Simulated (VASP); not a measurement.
Here is a VASP 6.6.1 calculation.

File INCAR:

```
SYSTEM = Be3Os2
PREC = Accurate
ENCUT = 520
EDIFF = 1E-7
ISMEAR = 0
SIGMA = 0.2233
LREAL = .FALSE.
LASPH = .TRUE.
NELM = 60
ALGO = Normal
ISIF = 2
LWAVE = .FALSE.
LCHARG = .FALSE.
GGA = PE
NBANDS = 33
```

File KPOINTS:

```
Automatic mesh
0
Gamma
  7 7 7
  0.5 0.5 0.5
```

File POSCAR:

```
Be3Os2
1.0
    0.0000000000      2.8147500000      0.0000000000
    5.5033960000     -1.4073750000      0.0000000000
   -2.0922150000      1.4073750000     -6.5139090000
Be Os
6 4
Direct
    0.6590500000      0.8064500000      0.4883500000
    0.3409500000      0.1935500000      0.5116500000
    0.7692500000      0.6560500000      0.1175500000
    0.2307500000      0.3439500000      0.8824500000
    0.9503500000      0.6316900000      0.7309900000
    0.0496500000      0.3683100000      0.2690100000
    0.4098300000      0.7677400000      0.9480800000
    0.5901700000      0.2322600000      0.0519200000
    0.1369000000      0.9807200000      0.7069200000
    0.8631000000      0.0192800000      0.2930800000
```

Potentials or basis: VASP PAW PBE potentials, release 64 (Be, Os).

Run with:

```bash
$ cat potpaw_PBE.64/Be/POTCAR potpaw_PBE.64/Os/POTCAR > POTCAR
$ mpirun -np 1 vasp_std > vasp.out
```

Problem. What does it give for the largest force?

Solution. 7.405 eV/Å.

Problem. What does it give for the pressure?

Solution. 75.1 GPa.

Stress tensor (GPa, compression positive):
```
95.10  0.00 -3.20
 0.00 59.90  0.00
-3.20  0.00 70.16
```

Caveat: the pressure on the cell as given is tens of GPa; forces of over 1 eV/Å show positions far from the minimum, so gaps and moduli don't describe the material at rest. The run has no spin-orbit coupling, so splittings on Os are missing.

Timing: the PBE single point behind this (10 atoms in its input) took 9.5 min (wall time) on one MPI rank of Intel Xeon Platinum 8259CL (Skylake/Cascade Lake). The host was shared with other jobs.
